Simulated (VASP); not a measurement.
A convergence study with VASP on HfB2 (AlB2 type): one setting is varied, all else stays as given below, so the limit is that of these other settings.

```
CELL_PARAMETERS angstrom
      1.57000    -2.71932     0.00000
      1.57000     2.71932     0.00000
      0.00000     0.00000     3.48000
ATOMIC_POSITIONS crystal
  Hf 0.00000 0.00000 0.00000
  B  0.33333 0.66667 0.50000
  B  0.66667 0.33333 0.50000
```

The numbers are results of PBE GGA, VASP's PBE PAW potentials (set 64) (plane waves; VASP 6.6.1), not measurements. The tightest run used: 700 eV cut-off, 17×17×13 Monkhorst-Pack mesh, first-order Methfessel-Paxton smearing of 0.10 eV, potentials Hf_pv B. The meshes are not all centred on Γ: those with even in-plane divisions are shifted off it, which breaks the hexagonal symmetry and can add a spurious in-plane anisotropy to the stress.

**Question.** The settings run are 1×1×1 mesh; 2×2×2 mesh; 3×3×2 mesh; 4×4×3 mesh; 5×5×4 mesh; 6×6×5 mesh; 7×7×5 mesh; 8×8×6 mesh; 9×9×7 mesh; 10×10×8 mesh; 11×11×8 mesh; 12×12×9 mesh; 13×13×10 mesh; 14×14×11 mesh; 15×15×12 mesh; 16×16×12 mesh; 17×17×13 mesh. From which on does the stress (every component) stay within 0.5 GPa of the tightest run?

**Answer.** From 9×9×7 mesh on: it is off by 0.38 there and by no more than 0.5 in any finer run, while 8×8×6 mesh is off by 0.51.
```csv
setting,E (eV/atom),pressure (GPa),irreducible k-points,difference judged (GPa)
1×1×1 mesh,-6.1630,23.54,1,23.94
2×2×2 mesh,-8.9237,0.71,2,7.26
3×3×2 mesh,-8.8247,-0.09,3,6.35
4×4×3 mesh,-8.7922,1.31,12,2.69
5×5×4 mesh,-8.7896,1.12,10,0.28
6×6×5 mesh,-8.8028,0.98,36,0.12
7×7×5 mesh,-8.7888,1.15,24,0.34
8×8×6 mesh,-8.8000,1.02,60,0.51
9×9×7 mesh,-8.7972,1.06,48,0.38
10×10×8 mesh,-8.8011,0.99,120,0.31
11×11×8 mesh,-8.7985,1.05,64,0.11
12×12×9 mesh,-8.8015,0.99,210,0.12
13×13×10 mesh,-8.8004,1.01,105,0.11
14×14×11 mesh,-8.8017,0.99,336,0.05
15×15×12 mesh,-8.8006,1.00,162,0.16
16×16×12 mesh,-8.8006,1.01,432,0.09
17×17×13 mesh,-8.8017,0.99,231,0.00
```

The compound is HfB2 in the AlB2 type structure. The cell was not relaxed at this level.
